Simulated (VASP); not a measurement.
Consider the following.

```yaml
crystal:
  lattice:
    - [4.86615, 0.00000, 0.00000]
    - [0.00000, 4.86615, 0.00000]
    - [0.00000, 0.00000, 4.86615]
  atoms:
    - { symbol: Y, position: [0.50000, 0.00000, 0.50000] }
    - { symbol: Y, position: [0.00000, 0.50000, 0.50000] }
    - { symbol: Y, position: [0.50000, 0.50000, 0.00000] }
    - { symbol: In, position: [0.00000, 0.00000, 0.00000] }
    - { symbol: C, position: [0.50000, 0.50000, 0.50000] }
```

These are PBEsol GGA, VASP's PBE PAW potentials (set 64) (plane waves; VASP 6.6.1) values and carry that method's errors. Settings: 520 eV cut-off, 7×7×7 Γ-centred mesh, tetrahedra with Blöchl corrections, potentials Y_sv In_d C.

Unless said otherwise, spin-orbit coupling is left out, though it shifts the bands of the heavy elements here.

Tabulate the total density of states (states/eV per cell) against energy (eV; zero at the valence-band maximum or, without a gap, the Fermi level). Only 30 bands were computed, for 50 electrons, so the upper part of the empty states is incomplete: the fall to zero at the top of the range is where the computed bands run out, not a gap in the spectrum.

```
E (eV) | DOS (states/eV)
    -9.96 |  0.00
    -9.77 |  0.00
    -9.67 |  0.07
    -9.47 | # 0.42
    -9.28 | # 0.70
    -9.09 | ## 1.09
    -8.99 | ### 1.46
    -8.79 | #### 1.69
    -8.60 | ### 1.65
    -8.40 | ### 1.53
    -8.31 | ### 1.48
    -8.11 | ## 0.77
    -7.92 | # 0.47
    -7.72 |  0.22
    -7.63 |  0.13
    -7.43 |  0.00
    -7.24 |  0.00
    -7.04 |  0.00
    -6.95 |  0.00
    -6.75 |  0.00
    -6.56 |  0.00
    -6.36 |  0.00
    -6.26 |  0.00
    -6.07 |  0.00
    -5.88 |  0.03
    -5.68 | # 0.39
    -5.58 | # 0.50
    -5.39 | ## 0.86
    -5.19 | ### 1.37
    -5.00 | ##### 2.48
    -4.90 | ###### 2.67
    -4.71 | ####### 3.42
    -4.51 |  0.06
    -4.32 |  0.00
    -4.22 |  0.00
    -4.03 |  0.00
    -3.83 |  0.00
    -3.64 |  0.00
    -3.54 |  0.00
    -3.35 |  0.02
    -3.15 | ##### 2.19
    -2.96 | ##### 2.60
    -2.86 | ##### 2.60
    -2.66 | ###### 2.97
    -2.47 | ######## 3.81
    -2.27 | ###### 2.91
    -2.18 | ###### 2.78
    -1.98 | #### 1.99
    -1.79 | #### 1.76
    -1.59 | ##### 2.45
    -1.50 | ###### 2.65
    -1.30 | ##### 2.22
    -1.11 | ################ 7.80
    -0.91 | ############ 5.79
    -0.82 | ############## 6.56
    -0.62 | ######### 4.19
    -0.43 | ####################### 11.1
    -0.23 | ##### 2.58
    -0.14 | ## 0.91
     0.06 | # 0.35
     0.26 | ## 0.90
     0.45 | ### 1.58
     0.55 | #### 1.91
     0.74 | ##### 2.18
     0.94 | ##### 2.57
     1.13 | ###### 2.69
     1.23 | ###### 2.72
     1.42 | ###### 2.73
     1.62 | ###### 3.07
     1.81 | ######## 3.75
     1.91 | ###### 2.73
     2.10 | ############################## 14.3
     2.30 | ############## 6.85
     2.49 | ##### 2.54
     2.59 | ##### 2.54
     2.79 | ###### 2.84
     2.98 | ## 1.10
     3.17 | # 0.53
     3.27 |  0.02
     3.47 |  0.00
```
Within 2 eV below the Fermi level the largest weight inside VASP's projection spheres is Y d, then Y p.

The structure comes from a computed database's Y3InC entry (Pm-3m); how it stands against other phases isn't given here. It was relaxed first.
